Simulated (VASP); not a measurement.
Level of theory: PBE GGA, VASP's PBE PAW potentials (set 64) (plane waves; VASP).

VASP ran on this input.

### KPOINTS
```
Automatic mesh
0
gamma
 1 1 1
0 0 0
```

**INCAR**
```
! general
SYSTEM  = BeGa35N36
PREC    = Normal
ENCUT   = 400   ! plane-wave cut-off (eV)
LREAL   = Auto   ! projection in real space or not
LASPH   = T   ! aspherical one-centre terms
ISYM    = 0
NELECT  = 285.0

! electronic loop
EDIFF   = 1E-5
NELM    = 100   ! most electronic steps
NELMIN  = 4
ALGO    = Fast
LMAXMIX = 4   ! l cut-off of mixed one-centre charges

! smearing
ISMEAR  = 0   ! Gaussian
SIGMA   = 0.05

! functional
GGA     = PE

! spin
ISPIN   = 2
MAGMOM  = 72*0.0139
NUPDOWN = 1

! ions
IBRION  = 2   ! conjugate gradients
NSW     = 60
ISIF    = 2   ! forces and stress, cell fixed
EDIFFG  = -0.03

! output
LWAVE   = T
LCHARG  = F
LORBIT  = 10
```

POSCAR:
```
BeGa35N36
1
    4.8683178924    -8.4321738171     0.0000000000
    4.8683178924     8.4321738171     0.0000000000
    0.0000000000     0.0000000000    10.5562839808
Ga N Be
35 36 1
Direct
  0.2222220000   0.1111110000   0.2500000000
  0.1111110000   0.2222220000   0.0000000000
  0.2222220000   0.1111110000   0.7500000000
  0.1075820000   0.2211740000   0.4992540000
  0.2161800000   0.4414330000   0.2457970000
  0.1111110000   0.5555560000   0.0000000000
  0.2260990000   0.4435850000   0.7485860000
  0.1102450000   0.5540330000   0.5045960000
  0.2222220000   0.7777780000   0.2500000000
  0.1111110000   0.8888890000   0.0000000000
  0.2222220000   0.7777780000   0.7500000000
  0.1111110000   0.8888890000   0.5000000000
  0.5555560000   0.1111110000   0.2500000000
  0.4444440000   0.2222220000   0.0000000000
  0.5555560000   0.1111110000   0.7500000000
  0.4461440000   0.2185300000   0.4976840000
  0.5575120000   0.4476160000   0.2539430000
  0.4444440000   0.5555560000   0.0000000000
  0.5498240000   0.4400290000   0.7534860000
  0.5602940000   0.7819460000   0.2489580000
  0.4444440000   0.8888890000   0.0000000000
  0.5493940000   0.7740510000   0.7528080000
  0.4446970000   0.8860930000   0.4977150000
  0.8888890000   0.1111110000   0.2500000000
  0.7777780000   0.2222220000   0.0000000000
  0.8888890000   0.1111110000   0.7500000000
  0.7777780000   0.2222220000   0.5000000000
  0.8888890000   0.4444440000   0.2500000000
  0.7777780000   0.5555560000   0.0000000000
  0.8888890000   0.4444440000   0.7500000000
  0.7758290000   0.5530480000   0.4974090000
  0.8888890000   0.7777780000   0.2500000000
  0.7777780000   0.8888890000   0.0000000000
  0.8888890000   0.7777780000   0.7500000000
  0.7772860000   0.8904000000   0.5000870000
  0.2222220000   0.1111110000   0.4385000000
  0.1111110000   0.2222220000   0.1885000000
  0.2222220000   0.1111110000   0.9385000000
  0.1111110000   0.2222220000   0.6885000000
  0.2230530000   0.4445900000   0.4340300000
  0.1111110000   0.5555560000   0.1885000000
  0.2222220000   0.4444440000   0.9385000000
  0.1111110000   0.5555560000   0.6885000000
  0.2222220000   0.7777780000   0.4385000000
  0.1111110000   0.8888890000   0.1885000000
  0.2222220000   0.7777780000   0.9385000000
  0.1111110000   0.8888890000   0.6885000000
  0.5555560000   0.1111110000   0.4385000000
  0.4444440000   0.2222220000   0.1885000000
  0.5555560000   0.1111110000   0.9385000000
  0.4444440000   0.2222220000   0.6885000000
  0.5519610000   0.4441200000   0.4357410000
  0.4444440000   0.5555560000   0.1885000000
  0.5555560000   0.4444440000   0.9385000000
  0.4470490000   0.5578830000   0.6904340000
  0.5553230000   0.7724720000   0.4391340000
  0.4444440000   0.8888890000   0.1885000000
  0.5555560000   0.7777780000   0.9385000000
  0.4444440000   0.8888890000   0.6885000000
  0.8888890000   0.1111110000   0.4385000000
  0.7777780000   0.2222220000   0.1885000000
  0.8888890000   0.1111110000   0.9385000000
  0.7777780000   0.2222220000   0.6885000000
  0.8888890000   0.4444440000   0.4385000000
  0.7777780000   0.5555560000   0.1885000000
  0.8888890000   0.4444440000   0.9385000000
  0.7777780000   0.5555560000   0.6885000000
  0.8888890000   0.7777780000   0.4385000000
  0.7777780000   0.8888890000   0.1885000000
  0.8888890000   0.7777780000   0.9385000000
  0.7777780000   0.8888890000   0.6885000000
  0.4397140000   0.5552520000   0.4992920000
```

POTCAR, in this order: Ga N Be (PBE.64 set). Program: vasp_gam.

The run wrote:

File OSZICAR:
```
...
RMM:  16    -0.437436052609E+03   -0.23794E-04   -0.10933E-04   655   0.190E-02    0.165E-02
RMM:  17    -0.437436054821E+03   -0.22124E-05   -0.23883E-05   482   0.103E-02
   1 F= -.43743605E+03 E0= -.43740080E+03  d E =-.437436E+03  mag=     1.0000
       N       E                     dE             d eps       ncg     rms          rms(c)
DAV:   1    -0.437799791349E+03   -0.36374E+00   -0.85743E+01   768   0.222E+01    0.235E+00
RMM:   2    -0.437957349134E+03   -0.15756E+00   -0.19674E+00   720   0.300E+00    0.100E+00
RMM:   3    -0.437966756631E+03   -0.94075E-02   -0.27399E-01   775   0.108E+00    0.706E-01
RMM:   4    -0.437961986045E+03    0.47706E-02   -0.43749E-02   740   0.433E-01    0.428E-01
RMM:   5    -0.437960916503E+03    0.10695E-02   -0.16113E-02   743   0.248E-01    0.185E-01
RMM:   6    -0.437961081132E+03   -0.16463E-03   -0.44094E-03   818   0.124E-01    0.787E-02
RMM:   7    -0.437961107141E+03   -0.26009E-04   -0.77639E-04   760   0.549E-02    0.414E-02
RMM:   8    -0.437961119133E+03   -0.11992E-04   -0.21873E-04   796   0.270E-02    0.205E-02
RMM:   9    -0.437961122729E+03   -0.35961E-05   -0.41993E-05   554   0.133E-02
   2 F= -.43796112E+03 E0= -.43792498E+03  d E =-.525068E+00  mag=     1.0000
       N       E                     dE             d eps       ncg     rms          rms(c)
DAV:   1    -0.437961814331E+03   -0.69520E-03   -0.17791E-01   848   0.997E-01    0.899E-02
RMM:   2    -0.437962098486E+03   -0.28415E-03   -0.36176E-03   720   0.128E-01    0.429E-02
RMM:   3    -0.437962109620E+03   -0.11135E-04   -0.49980E-04   775   0.453E-02    0.255E-02
RMM:   4    -0.437962099971E+03    0.96495E-05   -0.93467E-05   673   0.196E-02
   3 F= -.43796210E+03 E0= -.43792597E+03  d E =-.526045E+00  mag=     1.0000
       N       E                     dE             d eps       ncg     rms          rms(c)
DAV:   1    -0.438069409965E+03   -0.10730E+00   -0.48010E+01   720   0.161E+01    0.140E+00
RMM:   2    -0.438128903290E+03   -0.59493E-01   -0.85478E-01   720   0.181E+00    0.466E-01
RMM:   3    -0.438132435096E+03   -0.35318E-02   -0.11474E-01   753   0.677E-01    0.423E-01
RMM:   4    -0.438130326758E+03    0.21083E-02   -0.18809E-02   741   0.277E-01    0.260E-01
RMM:   5    -0.438129608236E+03    0.71852E-03   -0.54665E-03   726   0.154E-01    0.888E-02
RMM:   6    -0.438129655331E+03   -0.47095E-04   -0.15739E-03   792   0.749E-02    0.438E-02
RMM:   7    -0.438129664586E+03   -0.92542E-05   -0.23549E-04   755   0.315E-02    0.237E-02
RMM:   8    -0.438129667017E+03   -0.24311E-05   -0.55041E-05   590   0.151E-02
   4 F= -.43812967E+03 E0= -.43809371E+03  d E =-.167567E+00  mag=     1.0000
       N       E                     dE             d eps       ncg     rms          rms(c)
DAV:   1    -0.438137431680E+03   -0.77671E-02   -0.11514E+01   768   0.792E+00    0.611E-01
RMM:   2    -0.438149954064E+03   -0.12522E-01   -0.18804E-01   720   0.855E-01    0.225E-01
RMM:   3    -0.438150441100E+03   -0.48704E-03   -0.25126E-02   747   0.317E-01    0.179E-01
RMM:   4    -0.438150062157E+03    0.37894E-03   -0.48270E-03   749   0.136E-01    0.112E-01
RMM:   5    -0.438149923783E+03    0.13837E-03   -0.10699E-03   726   0.712E-02    0.406E-02
RMM:   6    -0.438149938630E+03   -0.14846E-04   -0.33299E-04   776   0.355E-02    0.185E-02
RMM:   7    -0.438149942031E+03   -0.34016E-05   -0.50748E-05   563   0.147E-02
   5 F= -.43814994E+03 E0= -.43811415E+03  d E =-.187842E+00  mag=     1.0000
       N       E                     dE             d eps       ncg     rms          rms(c)
DAV:   1    -0.438171553185E+03   -0.21615E-01   -0.10126E+01   720   0.801E+00    0.615E-01
RMM:   2    -0.438186631633E+03   -0.15078E-01   -0.18564E-01   720   0.936E-01    0.266E-01
RMM:   3    -0.438188017935E+03   -0.13863E-02   -0.28182E-02   783   0.342E-01    0.180E-01
RMM:   4    -0.438187376843E+03    0.64109E-03   -0.40134E-03   726   0.142E-01    0.685E-02
RMM:   5    -0.438187412446E+03   -0.35603E-04   -0.12477E-03   802   0.697E-02    0.372E-02
RMM:   6    -0.438187416535E+03   -0.40892E-05   -0.18967E-04   786   0.287E-02    0.174E-02
RMM:   7    -0.438187420337E+03   -0.38024E-05   -0.40248E-05   520   0.133E-02
   6 F= -.43818742E+03 E0= -.43815223E+03  d E =-.374783E-01  mag=     1.0000
       N       E                     dE             d eps       ncg     rms          rms(c)
DAV:   1    -0.438187538326E+03   -0.12179E-03   -0.54261E-02   856   0.588E-01    0.450E-02
RMM:   2    -0.438187622037E+03   -0.83711E-04   -0.10128E-03   720   0.690E-02    0.197E-02
RMM:   3    -0.438187631397E+03   -0.93605E-05   -0.16402E-04   726   0.256E-02    0.133E-02
RMM:   4    -0.438187628348E+03    0.30493E-05   -0.21643E-05   449   0.106E-02
   7 F= -.43818763E+03 E0= -.43815249E+03  d E =-.376863E-01  mag=     1.0000
       N       E                     dE             d eps       ncg     rms          rms(c)
DAV:   1    -0.438194884431E+03   -0.72530E-02   -0.21639E+00   720   0.373E+00    0.276E-01
RMM:   2    -0.438197664507E+03   -0.27801E-02   -0.36264E-02   720   0.412E-01    0.113E-01
RMM:   3    -0.438197905194E+03   -0.24069E-03   -0.53715E-03   771   0.153E-01    0.833E-02
RMM:   4    -0.438197796435E+03    0.10876E-03   -0.79326E-04   729   0.630E-02    0.433E-02
RMM:   5    -0.438197780672E+03    0.15763E-04   -0.24255E-04   724   0.342E-02    0.151E-02
RMM:   6    -0.438197785468E+03   -0.47958E-05   -0.62139E-05   590   0.158E-02
   8 F= -.43819779E+03 E0= -.43816291E+03  d E =-.101571E-01  mag=     1.0000
       N       E                     dE             d eps       ncg     rms          rms(c)
DAV:   1    -0.438198165506E+03   -0.38483E-03   -0.50717E-01   768   0.180E+00    0.135E-01
RMM:   2    -0.438198833828E+03   -0.66832E-03   -0.85804E-03   720   0.200E-01    0.557E-02
RMM:   3    -0.438198897097E+03   -0.63270E-04   -0.12996E-03   777   0.746E-02    0.413E-02
RMM:   4    -0.438198872385E+03    0.24713E-04   -0.18587E-04   728   0.306E-02    0.213E-02
RMM:   5    -0.438198868788E+03    0.35965E-05   -0.56482E-05   655   0.166E-02
   9 F= -.43819887E+03 E0= -.43816412E+03  d E =-.112404E-01  mag=     1.0000
       N       E                     dE             d eps       ncg     rms          rms(c)
DAV:   1    -0.438200356996E+03   -0.14846E-02   -0.78864E-01   720   0.221E+00    0.177E-01
RMM:   2    -0.438201428345E+03   -0.10713E-02   -0.14235E-02   720   0.266E-01    0.843E-02
RMM:   3    -0.438201511160E+03   -0.82816E-04   -0.21803E-03   781   0.974E-02    0.557E-02
RMM:   4    -0.438201464116E+03    0.47044E-04   -0.32884E-04   729   0.396E-02    0.292E-02
RMM:   5    -0.438201456609E+03    0.75069E-05   -0.11090E-04   713   0.223E-02    0.104E-02
RMM:   6    -0.438201458180E+03   -0.15714E-05   -0.25578E-05   478   0.102E-02
  10 F= -.43820146E+03 E0= -.43816690E+03  d E =-.258939E-02  mag=     1.0000
       N       E                     dE             d eps       ncg     rms          rms(c)
DAV:   1    -0.438201478399E+03   -0.21790E-04   -0.86555E-03   864   0.231E-01    0.182E-02
RMM:   2    -0.438201488440E+03   -0.10041E-04   -0.14947E-04   714   0.274E-02    0.853E-03
RMM:   3    -0.438201488484E+03   -0.44638E-07   -0.19104E-05   463   0.975E-03    0.529E-03
RMM:   4    -0.438201487928E+03    0.55670E-06   -0.35646E-06   429   0.418E-03
  11 F= -.43820149E+03 E0= -.43816692E+03  d E =-.261914E-02  mag=     1.0000
       N       E                     dE             d eps       ncg     rms          rms(c)
DAV:   1    -0.438202235187E+03   -0.74670E-03   -0.33016E-01   736   0.146E+00    0.112E-01
RMM:   2    -0.438202682906E+03   -0.44772E-03   -0.56991E-03   720   0.164E-01    0.471E-02
RMM:   3    -0.438202725882E+03   -0.42975E-04   -0.87441E-04   783   0.611E-02    0.349E-02
RMM:   4    -0.438202709317E+03    0.16564E-04   -0.11710E-04   739   0.239E-02    0.211E-02
RMM:   5    -0.438202701781E+03    0.75362E-05   -0.51199E-05   631   0.154E-02
  12 F= -.43820270E+03 E0= -.43816841E+03  d E =-.121385E-02  mag=     1.0000
```

OUTCAR:
```
------------------------ aborting loop because EDIFF is reached ----------------------------------------
  FORCE on cell =-STRESS in cart. coord.  units (eV):
  Direction    XX          YY          ZZ          XY          YZ          ZX
  --------------------------------------------------------------------------------------
  Total      -36.1922871    -35.7435211    -42.2883671     -0.0539925      0.0192581     -0.0380473
  in kB      -66.9063087    -66.0767045    -78.1757322     -0.0998125      0.0356012     -0.0703356
  external PRESSURE =     -70.3862485 kB  Pullay stress =       0.0000000 kB
  volume of cell :      866.68
      direct lattice vectors                 reciprocal lattice vectors
     4.868317892 -8.432173817  0.000000000     0.102704879 -0.059296690  0.000000000
     4.868317892  8.432173817  0.000000000     0.102704879  0.059296690  0.000000000
     0.000000000  0.000000000 10.556283981     0.000000000  0.000000000  0.094730305
  FREE ENERGIE OF THE ION-ELECTRON SYSTEM (eV)
  ---------------------------------------------------
  free  energy   TOTEN  =      -438.2027017810 eV

  energy  without entropy=     -438.1341161536  energy(sigma->0) =     -438.16840897

 total charge

# of ion       s       p       d       tot
------------------------------------------
    1        0.983   1.332   0.347   2.662
    2        0.982   1.321   0.344   2.646
    3        0.984   1.334   0.348   2.666
    4        0.982   1.310   0.337   2.629
    5        0.983   1.313   0.337   2.633
    6        0.982   1.321   0.344   2.646
    7        0.982   1.315   0.340   2.636
    8        0.982   1.310   0.337   2.629
    9        0.983   1.332   0.347   2.662
   10        0.982   1.331   0.348   2.661
   11        0.984   1.334   0.348   2.666
   12        0.982   1.329   0.346   2.657
   13        0.983   1.327   0.345   2.655
   14        0.981   1.321   0.343   2.646
   15        0.982   1.328   0.346   2.657
   16        0.982   1.311   0.337   2.629
   17        0.983   1.314   0.337   2.634
   18        0.986   1.340   0.350   2.675
   19        0.982   1.314   0.339   2.636
   20        0.983   1.314   0.337   2.634
   21        0.981   1.321   0.343   2.646
   22        0.982   1.314   0.339   2.635
   23        0.982   1.310   0.337   2.629
   24        0.983   1.327   0.345   2.655
   25        0.983   1.330   0.348   2.661
   26        0.982   1.328   0.346   2.657
   27        0.984   1.328   0.344   2.656
   28        0.983   1.327   0.345   2.655
   29        0.982   1.321   0.344   2.646
   30        0.982   1.328   0.346   2.657
   31        0.982   1.310   0.337   2.629
   32        0.983   1.332   0.347   2.662
   33        0.982   1.321   0.344   2.646
   34        0.984   1.334   0.348   2.665
   35        0.982   1.310   0.337   2.629
   36        1.234   2.430   0.000   3.665
   37        1.234   2.425   0.000   3.659
   38        1.233   2.434   0.000   3.667
   39        1.234   2.431   0.000   3.665
   40        1.239   2.402   0.000   3.641
   41        1.234   2.425   0.000   3.659
   42        1.234   2.427   0.000   3.661
   43        1.234   2.431   0.000   3.665
   44        1.234   2.430   0.000   3.665
   45        1.233   2.430   0.000   3.664
   46        1.233   2.434   0.000   3.667
   47        1.233   2.431   0.000   3.665
   48        1.236   2.414   0.000   3.650
   49        1.234   2.425   0.000   3.659
   50        1.233   2.431   0.000   3.664
   51        1.234   2.432   0.000   3.665
   52        1.239   2.402   0.000   3.641
   53        1.234   2.433   0.000   3.667
   54        1.234   2.427   0.000   3.661
   55        1.239   2.414   0.000   3.652
   56        1.239   2.402   0.000   3.641
   57        1.234   2.425   0.000   3.659
   58        1.234   2.427   0.000   3.661
   59        1.234   2.432   0.000   3.666
   60        1.236   2.414   0.000   3.650
   61        1.233   2.432   0.000   3.665
   62        1.233   2.431   0.000   3.664
   63        1.233   2.434   0.000   3.667
   64        1.236   2.414   0.000   3.651
   65        1.234   2.425   0.000   3.659
   66        1.233   2.431   0.000   3.664
   67        1.234   2.431   0.000   3.665
   68        1.234   2.430   0.000   3.664
   69        1.234   2.425   0.000   3.659
   70        1.233   2.434   0.000   3.666
   71        1.234   2.432   0.000   3.666
   72        0.358   0.606   0.000   0.964
--------------------------------------------------
tot         79.188 134.225  12.008 225.421

 magnetization (x)

# of ion       s       p       d       tot
------------------------------------------
    1       -0.001  -0.001   0.003   0.001
    2       -0.001  -0.001   0.003   0.001
    3       -0.001  -0.001   0.003   0.002
    4       -0.002  -0.000   0.005   0.003
    5       -0.001  -0.001   0.004   0.002
    6       -0.001  -0.001   0.003   0.001
    7       -0.001   0.000   0.004   0.003
    8       -0.002  -0.000   0.005   0.003
    9       -0.001  -0.001   0.003   0.001
...
```
(Selected blocks of OUTCAR.)

File CONTCAR:
```
BeGa35N36
   1.00000000000000
     4.8683178924000003   -8.4321738171000007    0.0000000000000000
     4.8683178924000003    8.4321738171000007    0.0000000000000000
     0.0000000000000000    0.0000000000000000   10.5562839808000000
  Ga              N               Be
    35    36     1
Direct
     0.2223851801670750    0.1114148715615907    0.2500704967778685
     0.1117607994465312    0.2233933989232482    0.9999552113635196
     0.2221405130802263    0.1111361312694361    0.7501053836635220
     0.1152110371314975    0.2266351351449956    0.4998624523400485
     0.2252346646081123    0.4459324690009400    0.2553478879480585
     0.1117383367936730    0.5549219727869327    0.0000003457098330
     0.2266008720693209    0.4464954963275128    0.7456158400006325
     0.1150583447729128    0.5548186745802988    0.4999165590748914
     0.2223470714409987    0.7775163904778906    0.2502114737500547
     0.1110460524723865    0.8887645284912812    0.9997008714082487
     0.2221993009291968    0.7772615203648950    0.7501812353118803
     0.1108045395279809    0.8885632802701869    0.5003848916533555
     0.5553837678777599    0.1109165356524649    0.2505250721774175
     0.4448977046459171    0.2234474760543936    0.9998953376391697
     0.5553187263987938    0.1107245063783298    0.7499198926175590
     0.4443781141502506    0.2263088494681157    0.4998999581994147
     0.5536764401062846    0.4458576403131800    0.2555143273067364
     0.4443238573193177    0.5554345302932104    0.9994954743826724
     0.5527329316486126    0.4463216260966927    0.7455203090730018
     0.5539269565723557    0.7744319488955019    0.2555162857128719
     0.4448813439121586    0.8879734943514048    0.0001071172560517
     0.5529143355901416    0.7726925057163109    0.7456299927874719
     0.4444139262065466    0.8839224610421640    0.4999816447909745
     0.8887833657342639    0.1109333671672482    0.2505220347652803
     0.7777464771764943    0.2221967255389340    0.9999218523353653
     0.8886395152364588    0.1107515121634551    0.7497748556355687
     0.7775209306209240    0.2219050580914328    0.4998352963084422
     0.8887766967739900    0.4445498619091092    0.2506022547697576
     0.7762382794424950    0.5549194696809161    0.0000709763308253
     0.8885417168384829    0.4442797600257397    0.7498766015675955
     0.7724900291081556    0.5547345238116037    0.4998982710148981
     0.8883714640717488    0.7775174396783205    0.2502008793155579
     0.7763224216387830    0.8880588732553193    0.0000483419111722
     0.8881121002452832    0.7772382619222071    0.7501879831176003
     0.7726420828655369    0.8840610452572659    0.4999597641731715
     0.2218078428864505    0.1105555008086636    0.4380794117007805
     0.1116501024099810    0.2235552659367876    0.1889709908806459
     0.2222652268886269    0.1112776597876412    0.9384358260112335
     0.1109148815081414    0.2217824596686968    0.6880190142766250
     0.2360430189549477    0.4512471215355182    0.4433527404391186
     0.1115750361477405    0.5547065087892474    0.1890183036066455
     0.2228130990957790    0.4446952278396641    0.9353107257510855
     0.1107915710976681    0.5553541813394586    0.6881476620327012
     0.2217992776796158    0.7774863117427199    0.4382044722610131
     0.1110129582620721    0.8887834386104022    0.1881857374380688
     0.2222832924980802    0.7775035362705189    0.9385217249008373
     0.1107126680086147    0.8884421045149402    0.6885392546643252
     0.5544083569104206    0.1101771210316346    0.4390283467145548
     0.4451853194044527    0.2235224757723358    0.1890071880709508
     0.5552018022865953    0.1108327919115744    0.9384831038431068
     0.4439939089825960    0.2216245259216771    0.6880903669635632
     0.5478037129890700    0.4510352622009201    0.4434532101718887
     0.4442968364481021    0.5554022418103549    0.1864710347658149
     0.5550118211729959    0.4446980935228422    0.9352819587809770
     0.4440197146767073    0.5551452933055242    0.6733749984108268
     0.5480436774768563    0.7629898557289831    0.4433984277559167
     0.4451510924334292    0.8880825637232450    0.1891299505132089
     0.5550260338228558    0.7768418536677646    0.9354134636048396
     0.4440492290138363    0.8884967377843328    0.6881414006889182
     0.8889886537240033    0.1103075649029211    0.4390060532184122
     0.7777271779576045    0.2221866363179721    0.1884457057940621
     0.8889324069261438    0.1109020966079924    0.9383188907253974
     0.7775466496980545    0.2219817105780038    0.6882902267675749
     0.8888767230582861    0.4449423145649952    0.4389870304476557
     0.7760814113982475    0.5547308849614947    0.1891237327086411
     0.8888760845908570    0.4446997441895819    0.9384633770912155
     0.7774506815277052    0.5553454346433738    0.6881089599140311
     0.8886336821967746    0.7773692254643215    0.4381899569383859
     0.7761909717548394    0.8881314520368668    0.1890332661522410
     0.8884430936523346    0.7775193491250804    0.9385963809464287
     0.7775532963078853    0.8884884828867698    0.6881234854703732
     0.4439087895309490    0.5549366285326508    0.5019504473873816
```

At this cut-off the stress carries a Pulay error, which pulls relaxed volumes low. The cell is charged, with a uniform compensating background. The supercell is sampled at Γ alone, which is coarse: total energies, pressure and levels can be off, energies of defects by several tenths of an eV.

The cell is a supercell with a defect, built from GaN (wurtzite): Be_Ga, charge +2. Be on a Ga site is an acceptor, and this charge state isn't a bound one: the holes lie in the host's valence band, with the spin spread thinly over the nitrogen atoms and none on Be. The total moment was held at 1 μB (NUPDOWN), so other spin states weren't tried.
